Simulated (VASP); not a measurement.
Given:

```
PbO2
1.0
    5.06879     0.00000     0.00000
    0.00000     5.06879     0.00000
    0.00000     0.00000     3.45527
Pb O
2 4
Direct
  0.00000   0.00000   0.00000
  0.50000   0.50000   0.50000
  0.30778   0.30778   0.00000
  0.80778   0.19222   0.50000
  0.19222   0.80778   0.50000
  0.69222   0.69222   0.00000
```

Method: PBE GGA, VASP's PBE PAW potentials (set 64) (plane waves; VASP). Settings: 600 eV cut-off, 10×10×14 Γ-centred mesh, Gaussian smearing of 0.050 eV, potentials Pb_d O.

Unless said otherwise, spin-orbit coupling is left out, though it shifts the bands of the heavy elements here.

Each row applies one change to this cell, which was relaxed at other settings and keeps the small stress of the first row; at a fixed cut-off the stress holds a Pulay part, so it need not integrate to ΔE exactly. Stress is in GPa, positive when the cell is compressed; gaps are those on the k-mesh. The entries of 0.02 to 0.03 eV are level spacings on that mesh, smaller than the smearing, and show no real gap: the crystal is effectively metallic in every row, and the lone 0.00 marks no transition.

```csv
change,ΔE (meV/atom),σxx,σyy,σzz,"largest shear component, with its sign (GPa)",largest force (eV/Å),gap (eV)
none,0.0,0.22,0.22,-0.11,0.00,0.008,0.03
biaxial strain of +0.5 % in the xy plane with the ions relaxed,0.0,-0.83,-0.83,-1.08,0.00,0.000,0.03
biaxial strain of -0.5 % in the xy plane with the ions relaxed,1.0,1.36,1.36,0.94,0.00,0.003,0.00
biaxial strain of +1.0 % in the xy plane with the ions relaxed,1.0,-1.82,-1.82,-2.00,0.00,0.001,0.03
biaxial strain of -1.0 % in the xy plane with the ions relaxed,3.1,2.56,2.56,2.04,0.00,0.000,0.02
biaxial strain of +1.5 % in the xy plane with the ions relaxed,2.8,-2.75,-2.75,-2.88,0.00,0.001,0.03
biaxial strain of -1.5 % in the xy plane with the ions relaxed,6.3,3.84,3.84,3.21,0.00,0.000,0.02
biaxial strain of +2.0 % in the xy plane with the ions relaxed,5.6,-3.61,-3.61,-3.70,0.00,0.001,0.03
biaxial strain of -2.0 % in the xy plane with the ions relaxed,10.6,5.21,5.21,4.47,0.00,0.000,0.02
biaxial strain of +2.5 % in the xy plane with the ions relaxed,9.1,-4.39,-4.39,-4.46,0.00,0.002,0.03
biaxial strain of -2.5 % in the xy plane with the ions relaxed,16.3,6.67,6.67,5.81,0.00,0.000,0.02
biaxial strain of +3.0 % in the xy plane with the ions relaxed,13.3,-5.12,-5.12,-5.18,0.00,0.002,0.03
biaxial strain of -3.0 % in the xy plane with the ions relaxed,23.2,8.21,8.21,7.24,0.00,0.000,0.02
```

Failed runs are left out, and for metals the shear rows, which the mesh's noise covers.

The compound is PbO2 in the rutile structure.
